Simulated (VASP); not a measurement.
# Al15BN16 (a cell with a defect) in VASP: further runs

Aim: see how the results for Al15BN16 (a cell with a defect) move with the level of theory and the settings. Levels: LDA, HSE06. Tasks: single point.

Everything below comes from runs of VASP 6.6.1. Logs are shortened: lines on timing, memory, paths and dates and some standing lists are left out, and cuts for length are marked.

## (1) The cell of the first run

The cell holds a defect, 32 atoms: a = 7.566 Å, b = 7.566 Å, c = 7.566 Å, α = 109.47°, β = 109.47°, γ = 109.47°.

## (2) Single point, LDA

INCAR reads:

```
PREC = Accurate
ENCUT = 520
EDIFF = 1E-6
ISMEAR = 0
SIGMA = 0.01
LREAL = Auto
LASPH = True
NELM = 80
ALGO = Normal
ISIF = 2
LWAVE = False
LCHARG = False
NBANDS = 86
LUSENCCL = False
```

KPOINTS reads:

```
regular mesh
0
Gamma
  2 2 2
```

POSCAR reads:

```
Al15BN16
1.0
   -4.3679871192      4.3679871192     -4.3679871192
    4.3679871192      4.3679871192      4.3679871192
    4.3679871192     -4.3679871192     -4.3679871192
B Al N
1 15 16
Direct
    0.0000000000      0.0000000000      0.0000000000
    0.2447089804      0.4925522742      0.2447089804
    0.5000000000      0.0000000000      0.5000000000
    0.7521567062      0.5074477258      0.7521567062
    0.7552910196      0.2478432938      0.0000000000
    0.0000000000      0.7552910196      0.2478432938
    0.2447089804      0.2447089804      0.4925522742
    0.5074477258      0.7521567062      0.7521567062
    0.5000000000      0.5000000000      0.0000000000
    0.7552910196      0.0000000000      0.2478432938
    0.0000000000      0.5000000000      0.5000000000
    0.2478432938      0.0000000000      0.7552910196
    0.2478432938      0.7552910196      0.0000000000
    0.4925522742      0.2447089804      0.2447089804
    0.7521567062      0.7521567062      0.5074477258
    0.0000000000      0.2478432938      0.7552910196
    0.0000000000      0.7783829368      0.0000000000
    0.2216170632      0.2216170632      0.2216170632
    0.4971445360      0.7458594188      0.4971445360
    0.7512851172      0.2541405812      0.7512851172
    0.7783829368      0.0000000000      0.0000000000
    0.0000000000      0.5028554640      0.2487148828
    0.2487148828      0.0000000000      0.5028554640
    0.4971445360      0.4971445360      0.7458594188
    0.5028554640      0.2487148828      0.0000000000
    0.7512851172      0.7512851172      0.2541405812
    0.0000000000      0.2487148828      0.5028554640
    0.2541405812      0.7512851172      0.7512851172
    0.2487148828      0.5028554640      0.0000000000
    0.5028554640      0.0000000000      0.2487148828
    0.7458594188      0.4971445360      0.4971445360
    0.0000000000      0.0000000000      0.7783829368
```

Potentials or basis: VASP PAW LDA potentials, release 64 (B, Al, N).

Run with:

```sh
cat potpaw_LDA.64/B/POTCAR potpaw_LDA.64/Al/POTCAR potpaw_LDA.64/N/POTCAR > POTCAR
mpirun -np 1 vasp_std > vasp.out
```

OUTCAR:

```text
PREC = Accurate
   ENCUT = 520
   EDIFF = 1E-6
   ISMEAR = 0
   LREAL = Auto
   LASPH = True
   NELM = 80
   ISIF = 2

 ion  position               nearest neighbor table
   1  0.000  0.000  0.000-  17 1.68  18 1.68  21 1.68  32 1.68
   2  0.245  0.493  0.245-  22 1.89  29 1.89  19 1.91  18 1.94   5 3.02  16 3.02  14 3.06   7 3.06
                             9 3.09  11 3.09   3 3.13   6 3.14  13 3.14   8 3.14  15 3.14
   3  0.500  0.000  0.500-  19 1.91  20 1.91  23 1.91  30 1.91  15 3.09  16 3.09   5 3.09   7 3.09
                             8 3.09  14 3.09  13 3.09   6 3.09   4 3.13  10 3.13   2 3.13  12 3.13
   4  0.752  0.507  0.752-  24 1.89  31 1.89  20 1.91  17 1.94   8 3.02  15 3.02  13 3.06   6 3.06
                             9 3.09  11 3.09   3 3.13  16 3.14  14 3.14   5 3.14   7 3.14
   5  0.755  0.248  0.000-  20 1.89  22 1.89  25 1.91  21 1.94   2 3.02  16 3.02  10 3.06   8 3.06
                            11 3.09   3 3.09   9 3.13   6 3.14   4 3.14  14 3.14  12 3.14
   6  0.000  0.755  0.248-  23 1.89  26 1.89  22 1.91  17 1.94   7 3.02  10 3.02   4 3.06  13 3.06
                             3 3.09   9 3.09  11 3.13  15 3.14  12 3.14   5 3.14   2 3.14
   7  0.245  0.245  0.493-  23 1.89  27 1.89  24 1.91  18 1.94   6 3.02  10 3.02   2 3.06  14 3.06
                            11 3.09   3 3.09   9 3.13   8 3.14  12 3.14   4 3.14  16 3.14
   8  0.507  0.752  0.752-  19 1.89  24 1.89  28 1.91  21 1.94   4 3.02  15 3.02  10 3.06   5 3.06
                             3 3.09   9 3.09  11 3.13  12 3.14   2 3.14   7 3.14  13 3.14
   9  0.500  0.500  0.000-  24 1.91  25 1.91  26 1.91  29 1.91   4 3.09  10 3.09   2 3.09  12 3.09
                            14 3.09   8 3.09   6 3.09  16 3.09  15 3.13   7 3.13  13 3.13   5 3.13
[... 16 lines left out ...]
  19  0.497  0.746  0.497-   8 1.89  15 1.89   3 1.91   2 1.91
  20  0.751  0.254  0.751-   5 1.89  16 1.89   3 1.91   4 1.91
  21  0.778  0.000  0.000-   1 1.68   5 1.94   8 1.94  10 1.94
  22  0.000  0.503  0.249-   2 1.89   5 1.89  11 1.91   6 1.91
[... 8 lines left out ...]
  31  0.746  0.497  0.497-   4 1.89  15 1.89  11 1.91  14 1.91
  32  0.000  0.000  0.778-   1 1.68  12 1.94  15 1.94  16 1.94

  LATTYP: Found a body centered cubic cell.
 ALAT       =     8.7359742384

  Lattice vectors:

 A1 = (  -4.3679871192,   4.3679871192,  -4.3679871192)
 A2 = (   4.3679871192,   4.3679871192,   4.3679871192)
 A3 = (   4.3679871192,  -4.3679871192,  -4.3679871192)

Analysis of symmetry for initial positions (statically):
=====================================================================
 Subroutine PRICEL returns:
 Original cell was already a primitive cell.

 Routine SETGRP: Setting up the symmetry group for a
 body centered cubic supercell.

 Subroutine GETGRP returns: Found 24 space group operations
 (whereof 24 operations were pure point group operations)
 out of a pool of 48 trial point group operations.

[... 164 lines left out ...]
   NUPDOWN=      -1.0000    fix difference up-down
   EMIN   =  10.00;   EMAX   =-10.00  energy-range for DOS
   EFERMI =   0.00;   METHOD = LEGACY
   ISMEAR =     0;   SIGMA  =   0.01  broadening in eV -4-tet -1-fermi 0-gaus
   EFERMI_NEDOS =   21; number of points for ismear=-14 and -15
   IALGO  =     38    algorithm
   IMIX   =      4    mixing-type and parameters
     AMIX     =   0.40;   BMIX     =  1.00
     AMIX_MAG =   1.60;   BMIX_MAG =  1.00
  volume/ion in A,a.u.               =      10.42        70.30
  Fermi-wavevector in a.u.,A,eV,Ry     =   1.189899  2.248583 19.263943  1.415860
  Thomas-Fermi vector in A             =   2.325996
   LORBIT       =      0    0 simple, 1 ext, 2 COOP (PROOUT), +10 PAW based schemes
   GGA     = CA    functional components
   LHFCALC =     F    Hartree Fock is set to
   AEXX    =    0.0000 exact exchange contribution
   IVDW    =     0    specifies the selected vdW correction
   LEPSILON=     F    determine dielectric tensor
   LRPA    =     F    only Hartree local field effects (RPA)
 non-spin polarized calculation
 Gauss-broadening in eV      SIGMA  =   0.01
  energy-cutoff  :      520.00
  volume of cell :      333.35
 maximum number of plane-waves:      8992
   NGX = 29   NGY = 29   NGZ = 29

 number of electron     127.9999991 magnetization

 Free energy of the ion-electron system (eV)
  ---------------------------------------------------
  ext. energy  EPLUGINS =         0.00000000
  ---------------------------------------------------
  free energy    TOTEN  =      -262.81100828 eV

  energy without entropy =     -262.81100828  energy(sigma->0) =     -262.81100828

 E-fermi :   5.6514     XC(G=0): -11.2255

 val. band max:        5.5670917995   @ k =   0.0000   0.0000   0.0000
 cond. band min:       8.7177186334   @ k =   0.0000   0.0000   0.0000
 fundamental gap:      3.1506268339
 Fermi energy:         5.6514400896

 k-point     1 :       0.0000    0.0000    0.0000
  band No.  band energies     occupation
      1      -9.4034      2.00000
      2      -7.9383      2.00000
      3      -7.3935      2.00000
      4      -7.3935      2.00000
      5      -7.3935      2.00000
      6      -7.3511      2.00000
[... 226 lines left out ...]
     75      11.8751      0.00000
     76      11.8751      0.00000
 [bands above 76 left out]

------------------------ aborting loop because EDIFF is reached ----------------------------------------

  FORCE on cell =-STRESS in cart. coord.  units (eV):
  Direction    XX          YY          ZZ          XY          YZ          ZX
  --------------------------------------------------------------------------------------
  -------------------------------------------------------------------------------------
  Total      -19.1196651    -19.1196651    -19.1196651      0.0000000     -0.0000000      0.0000000
  in kB      -91.8939301    -91.8939301    -91.8939301      0.0000000     -0.0000000      0.0000000
  external PRESSURE =     -91.8939301 kB  Pullay stress =       0.0000000 kB

 VOLUME and BASIS-vectors are now :
 -----------------------------------------------------------------------------
  energy-cutoff  :      520.00
  volume of cell :      333.35
      direct lattice vectors                 reciprocal lattice vectors
    -4.367987119  4.367987119 -4.367987119     0.000000000  0.114469202 -0.114469202
     4.367987119  4.367987119  4.367987119     0.114469202  0.114469202  0.000000000
     4.367987119 -4.367987119 -4.367987119     0.114469202  0.000000000 -0.114469202

 POSITION                                       TOTAL-FORCE (eV/Angst)
 -----------------------------------------------------------------------------------
      0.00000      0.00000      0.00000        -0.000000     -0.000000     -0.000000
      2.15146      2.15146      0.01369        -0.006592     -0.006592      0.000756
      0.00000      0.00000     -4.36799        -0.000000     -0.000000     -0.000000
      2.21653      2.21653     -4.35430         0.006592      0.006592      0.000756
     -2.21653      4.38168     -2.21653        -0.006592      0.000756     -0.006592
      4.38168      2.21653      2.21653         0.000756      0.006592      0.006592
[... 24 lines left out ...]
      1.08514      3.25790     -3.25790        -0.010889      0.000164     -0.000164
      3.39997     -3.39997     -3.39997         0.008955     -0.008955     -0.008955
 -----------------------------------------------------------------------------------
    total drift:                                0.000009      0.000011     -0.000009

  FREE ENERGIE OF THE ION-ELECTRON SYSTEM (eV)
  ---------------------------------------------------
  free  energy   TOTEN  =      -262.8110082795 eV

  energy  without entropy=     -262.8110082795  energy(sigma->0) =     -262.81100828
```

OSZICAR:

```text
N       E                     dE             d eps       ncg     rms          rms(c)
DAV:   1     0.507524868565E+03    0.50752E+03   -0.60327E+04   516   0.136E+03
DAV:   2    -0.248400529762E+03   -0.75593E+03   -0.71814E+03   652   0.256E+02
DAV:   3    -0.300052725446E+03   -0.51652E+02   -0.51271E+02   616   0.714E+01
DAV:   4    -0.300743550051E+03   -0.69082E+00   -0.68927E+00   616   0.895E+00
DAV:   5    -0.300756427344E+03   -0.12877E-01   -0.12867E-01   608   0.116E+00    0.335E+01
DAV:   6    -0.263685367040E+03    0.37071E+02   -0.15923E+02   592   0.348E+01    0.123E+01
DAV:   7    -0.263275606869E+03    0.40976E+00   -0.47881E+00   596   0.637E+00    0.757E+00
DAV:   8    -0.262839662546E+03    0.43594E+00   -0.54131E-01   592   0.293E+00    0.107E+00
DAV:   9    -0.262810326827E+03    0.29336E-01   -0.62093E-02   608   0.850E-01    0.531E-01
DAV:  10    -0.262811644592E+03   -0.13178E-02   -0.22559E-02   616   0.521E-01    0.265E-01
DAV:  11    -0.262810947037E+03    0.69755E-03   -0.45426E-03   640   0.288E-01    0.131E-01
DAV:  12    -0.262811017498E+03   -0.70461E-04   -0.80578E-04   600   0.103E-01    0.250E-02
DAV:  13    -0.262811009336E+03    0.81614E-05   -0.10498E-04   584   0.326E-02    0.208E-02
DAV:  14    -0.262811011509E+03   -0.21727E-05   -0.10500E-05   608   0.106E-02    0.123E-02
DAV:  15    -0.262811008209E+03    0.32996E-05   -0.90905E-06   600   0.132E-02    0.268E-03
DAV:  16    -0.262811008279E+03   -0.70167E-07   -0.28969E-06   400   0.544E-03
   1 F= -.26281101E+03 E0= -.26281101E+03  d E =-.267054E-33
```

Wall time 41 s (1 × NVIDIA H100 80GB with 1 thread of AMD EPYC 7R13 (Zen 3), shared host); peak memory 1.4 GiB.

What came out:

```
Free energy            : -262.8110 eV
Pressure               : -9.2 GPa
Largest force          : 0.016 eV/Å
Band gap on the k mesh : 3.15 eV
```

Forces in eV/Å, atoms in the order of the input:
```
B    0.000  0.000  0.000
Al  -0.007 -0.007  0.001
Al   0.000  0.000  0.000
Al   0.007  0.007  0.001
Al  -0.007  0.001 -0.007
Al   0.001  0.007  0.007
Al  -0.007 -0.001  0.007
Al  -0.001  0.007 -0.007
Al   0.000  0.000  0.000
Al  -0.007  0.007 -0.001
Al   0.000  0.000  0.000
Al   0.007 -0.007 -0.001
Al   0.007  0.001  0.007
Al  -0.001 -0.007  0.007
Al   0.007 -0.001 -0.007
Al   0.001 -0.007 -0.007
N    0.009  0.009  0.009
N   -0.009 -0.009  0.009
N    0.000  0.000  0.011
N    0.000  0.000  0.011
N   -0.009  0.009 -0.009
N    0.011  0.000  0.000
N    0.000  0.000 -0.011
N    0.000 -0.011  0.000
N    0.000  0.011  0.000
N    0.000 -0.011  0.000
N    0.011  0.000  0.000
N   -0.011  0.000  0.000
N    0.000  0.011  0.000
N    0.000  0.000 -0.011
N   -0.011  0.000  0.000
N    0.009 -0.009 -0.009
```

Caveat: the k points lie up to 0.51 Å⁻¹ apart.

## (3) Single point, HSE06

POSCAR is that of step 2.

INCAR.step1 reads:

```
PREC     = Accurate       # precision mode
ENCUT    = 520            # plane-wave cutoff, eV
EDIFF    = 1E-5           # SCF threshold, eV
ISMEAR   = 0              # smearing method
SIGMA    = 0.01           # smearing width, eV
LREAL    = Auto         
LASPH    = True           # aspherical terms in the spheres
NELM     = 60             # most SCF steps
ALGO     = Normal         # electronic algorithm
ISIF     = 2              # what is computed and relaxed
LWAVE    = True           # write WAVECAR
LCHARG   = False          # write CHGCAR
GGA      = PE             # functional
NBANDS   = 86             # bands
LUSENCCL = False
```

INCAR.step2 reads:

```
PREC     = Accurate       # precision mode
ENCUT    = 520            # plane-wave cutoff, eV
EDIFF    = 1E-6           # SCF threshold, eV
ISMEAR   = 0              # smearing method
SIGMA    = 0.01           # smearing width, eV
LREAL    = Auto         
LASPH    = True           # aspherical terms in the spheres
NELM     = 60             # most SCF steps
ALGO     = Normal         # electronic algorithm
ISIF     = 2              # what is computed and relaxed
LWAVE    = False          # write WAVECAR
LCHARG   = False          # write CHGCAR
GGA      = PE             # functional
LHFCALC  = True           # exact exchange
HFSCREEN = 0.2079         # screening, 1/A
PRECFOCK = Fast         
ISTART   = 1            
NBANDS   = 86             # bands
LUSENCCL = False
```

KPOINTS reads:

```
Automatic mesh
0
Gamma
  2 2 2
```

Potentials or basis: VASP PAW PBE potentials, release 64 (B, Al, N).

Run with:

```sh
cat potpaw_PBE.64/B/POTCAR potpaw_PBE.64/Al/POTCAR potpaw_PBE.64/N/POTCAR > POTCAR
cp INCAR.step1 INCAR
mpirun -np 1 vasp_std > vasp.out
cp INCAR.step2 INCAR
mpirun -np 1 vasp_std > vasp.out
```

It took 9.6 min on 1 × NVIDIA H100 80GB with 1 thread of AMD EPYC 7R13 (Zen 3), shared host; peak memory 1.4 GiB.

Results (log left out):

```
Free energy            : -279.1573 eV
Pressure               : -7.0 GPa
Largest force          : 0.117 eV/Å
Band gap on the k mesh : 4.46 eV
```

Forces on the atoms (eV/Å):
```
B    0.000  0.000  0.000
Al  -0.012 -0.012  0.021
Al   0.000  0.000  0.000
Al   0.012  0.012  0.021
Al  -0.012  0.021 -0.012
Al   0.021  0.012  0.012
Al  -0.012 -0.021  0.012
Al  -0.021  0.012 -0.012
Al   0.000  0.000  0.000
Al  -0.012  0.012 -0.021
Al   0.000  0.000  0.000
Al   0.012 -0.012 -0.021
Al   0.012  0.021  0.012
Al  -0.021 -0.012  0.012
Al   0.012 -0.021 -0.012
Al   0.021 -0.012 -0.012
N   -0.068 -0.068 -0.068
N    0.068  0.068 -0.068
N    0.000  0.000  0.003
N    0.000  0.000  0.003
N    0.068 -0.068  0.068
N    0.003  0.000  0.000
N    0.000  0.000 -0.003
N    0.000 -0.003  0.000
N    0.000  0.003  0.000
N    0.000 -0.003  0.000
N    0.003  0.000  0.000
N   -0.003  0.000  0.000
N    0.000  0.003  0.000
N    0.000  0.000 -0.003
N   -0.003  0.000  0.000
N   -0.068  0.068  0.068
```

Levels at points of the mesh, in eV from the valence-band top:
| k point | band 60 | band 61 | band 62 | band 63 | band 64 | band 65 | band 66 | band 67 | band 68 | band 69 |
| --- | --- | --- | --- | --- | --- | --- | --- | --- | --- | --- |
| (0.00, 0.00, 0.00) | -0.45 | -0.45 | 0.00 | 0.00 | 0.00 | 4.46 | 4.46 | 4.46 | 5.30 | 8.07 |
| (0.50, 0.00, 0.00) | -0.72 | -0.70 | -0.66 | -0.08 | -0.06 | 6.09 | 6.31 | 6.42 | 6.61 | 6.66 |
| (0.50, 0.50, 0.50) | -0.54 | -0.54 | -0.47 | -0.47 | -0.47 | 6.88 | 6.88 | 6.88 | 7.10 | 7.10 |

Caveat: the k points lie up to 0.51 Å⁻¹ apart; the PAW data sets were made with another functional, which shifts forces and pressure a little.
